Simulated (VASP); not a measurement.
Computed with LDA (Ceperley-Alder, Perdew-Zunger), VASP's LDA PAW potentials (set 64) (plane waves; VASP).

A VASP calculation is set up with these files.

File POSCAR:
```
SrCl2
1
    0.0000000000     3.3020474872     3.3020474872
    3.3020474872     0.0000000000     3.3020474872
    3.3020474872     3.3020474872     0.0000000000
Sr Cl
1 2
Direct
  0.0000000000   0.0000000000   0.0000000000
  0.2500000000   0.2500000000   0.2500000000
  0.7500000000   0.7500000000   0.7500000000
```

File KPOINTS:
```
K-points
0
gamma
 6 6 6
0 0 0
```

### INCAR
```
! general
SYSTEM  = SrCl2
PREC    = Accurate
ENCUT   = 500   ! plane-wave cut-off (eV)
LREAL   = F   ! projection in real space or not
LASPH   = T   ! aspherical one-centre terms

! electronic loop
EDIFF   = 1E-6   ! SCF stop (eV)
NELM    = 100   ! most electronic steps
ALGO    = Normal
LMAXMIX = 4   ! l cut-off of mixed one-centre charges

! smearing
ISMEAR  = 0   ! Gaussian
SIGMA   = 0.05   ! width (eV)

! ions
IBRION  = 2   ! conjugate gradients
NSW     = 40   ! most ionic steps
ISIF    = 3   ! ions, shape and volume
EDIFFG  = -0.02   ! ionic stop
PSTRESS = 100   ! kbar

! output
LWAVE   = F
LCHARG  = F
```

POTCAR, in this order: Sr_sv Cl (LDA.64 set). Program: vasp_std.

Energy and stress use the plane-wave basis of the starting cell.

Question: Estimate the energy per atom (σ→0), volume per atom, band gap (on the k-mesh).

Answer: 
| Property | Value |
|---|---|
| energy per atom (σ→0) | -442.7 kJ/mol of atoms |
| band gap (on the k-mesh) | 4.91 eV |
| volume per atom | 22.47 Å³/atom |

File OSZICAR:
```
...
DAV:   3    -0.137645862830E+02    0.50172E-01   -0.12251E-01   824   0.243E+00    0.152E+00
DAV:   4    -0.137640507563E+02    0.53553E-03   -0.24853E-02   824   0.901E-01    0.779E-01
DAV:   5    -0.137650881246E+02   -0.10374E-02   -0.27097E-03   896   0.268E-01    0.113E-01
DAV:   6    -0.137650355919E+02    0.52533E-04   -0.19851E-04   760   0.111E-01    0.584E-02
DAV:   7    -0.137650493697E+02   -0.13778E-04   -0.49106E-05   752   0.654E-02    0.311E-02
DAV:   8    -0.137650456388E+02    0.37309E-05   -0.13306E-05   728   0.329E-02    0.702E-03
DAV:   9    -0.137650458095E+02   -0.17077E-06   -0.11498E-06   416   0.884E-03
   3 F= -.95584501E+01 E0= -.95584501E+01  d E =-.765726E-01
```

The compound is SrCl2 in the fluorite structure. This run relaxes it under an external pressure of 10 GPa, so F and E0 in the last line of OSZICAR are enthalpies, with the pV term; the energy in the table leaves that term out. Symmetry was kept, so distortions that lower it aren't found.
